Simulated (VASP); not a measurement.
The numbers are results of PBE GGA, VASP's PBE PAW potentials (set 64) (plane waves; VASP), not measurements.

VASP ran on this input.

**KPOINTS**
```
Regular mesh
0
gamma
 5 4 1
0 0 0
```

**INCAR**
```
ALGO = Normal
DIPOL = 0.5 0.5 0.5
EDIFF = 1E-6
ENCUT = 400
GGA = PE
IDIPOL = 3
ISMEAR = 0
LASPH = .True.
LCHARG = .False.
LDIPOL = .True.
LMAXMIX = 4
LORBIT = 11
LREAL = .False.
LVHAR = .True.
LWAVE = .False.
NELM = 100
NELMIN = 4
PREC = Normal
SIGMA = 0.05
SYSTEM = CaSe(110) slab
```

File POSCAR:
```
CaSe(110) slab
1
    4.2175117898     0.0000000000     0.0000000000
    0.0000000000     5.9644625786     0.0000000000
    0.0000000000     0.0000000000    31.9827067272
Ca Se
8 8
Direct
  0.0000000000   0.0000000000   0.2756293353
  0.5000000000   0.5000000000   0.3308058691
  0.0000000000   0.0000000000   0.4026916724
  0.5000000000   0.5000000000   0.4657508262
  0.0000000000   0.0000000000   0.5342491738
  0.5000000000   0.5000000000   0.5973083276
  0.0000000000   0.0000000000   0.6691941309
  0.5000000000   0.5000000000   0.7243706647
  0.5000000000   0.0000000000   0.3352049632
  0.0000000000   0.5000000000   0.2675415569
  0.5000000000   0.0000000000   0.4672577629
  0.0000000000   0.5000000000   0.4004368036
  0.5000000000   0.0000000000   0.5995631964
  0.0000000000   0.5000000000   0.5327422371
  0.5000000000   0.0000000000   0.7324584431
  0.0000000000   0.5000000000   0.6647950368
```

POTCAR, in this order: Ca_sv Se (PBE.64 set). Program: vasp_std. Read from the step before: WAVECAR.

### Question
Estimate the energy per atom (σ→0), band gap (on the k-mesh).

### Answer

```json
{
  "energy per atom (σ→0)": "-4.590 eV/atom",
  "band gap (on the k-mesh)": "1.87 eV"
}
```

**OSZICAR**
```
       N       E                     dE             d eps       ncg     rms          rms(c)
DAV:   1    -0.734392733219E+02   -0.73439E+02   -0.11538E-05  1676   0.131E-02    0.304E-03
DAV:   2    -0.734392731869E+02    0.13499E-06   -0.37298E-06  1384   0.675E-03    0.215E-03
DAV:   3    -0.734392729851E+02    0.20189E-06   -0.58120E-07  1000   0.294E-03    0.126E-03
DAV:   4    -0.734392729526E+02    0.32464E-07   -0.67901E-07   944   0.260E-03
   1 F= -.73439273E+02 E0= -.73439273E+02  d E =-.610176E-17
```

The cell is a thin slab with vacuum, built from CaSe (rock salt): (110) face.
